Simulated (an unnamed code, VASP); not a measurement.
**One calculation of WAu, two programs**

```xyz
2
Lattice="0.0000 2.7480 2.7480 2.7480 0.0000 2.7480 2.7480 2.7480 0.0000" Properties=species:S:1:pos:R:3 pbc="T T T"
W     0.0000    0.0000    0.0000
Au    4.1220    4.1220    4.1220
```

The cell was built by a generator and needn't be a form met in nature.

Alike in both runs: task relaxation of cell and atoms; functional PBE; k mesh 8 × 8 × 8; occupations fermi-dirac, width 0.05 eV; no spin polarisation.

|  | VASP | unnamed code |
| --- | --- | --- |
| version | VASP 6.6.1 | unnamed code |
| potentials or method | VASP PAW PBE potentials, release 64 (W_sv, Au) | unnamed-code PAW |
| plane-wave cutoff (eV) | 600 | 420 |
| valence electrons in the cell | 25 | 33 |

The unnamed code gave:

* gap on the k mesh at the Fermi level, each at its own relaxed structure (eV): none
* relaxed volume (Å³/atom): 24.63
* relaxed cell length with the largest relative difference (Å): 4.114
* energy change over the relaxation (meV/atom): -335

**Question.** Which values does VASP return?

**Answer.** gap on the k mesh at the Fermi level, each at its own relaxed structure (eV): none; relaxed volume (Å³/atom): 24.63; relaxed cell length with the largest relative difference (Å): 4.115; energy change over the relaxation (meV/atom): -340.

A gap of «none» marks a metal or a gap that the smearing closes. The two sets of potentials don't hold the same shells in valence.

Caveats: the volume moved by over 15 %; the plane-wave basis is chosen anew once the cell has moved, so the energies of steps on either side of that aren't comparable (unnamed code). Spin-orbit coupling is left out, which matters for the levels of Au, W.

Time and hardware:

- unnamed code: 8.8 s of wall time on 2 threads of an Intel Xeon 6975P-C (Granite Rapids), started by `dft run input.yaml --threads 2 --pin off --max-ram 5632MiB --backend cpu --events-out ev --progress --plain --runs-dir out`.

Each time is that of a single run on a host shared with other jobs, which can slow it. The unnamed code's time covers its whole relaxation, of 7 steps. The unnamed code was a development build.
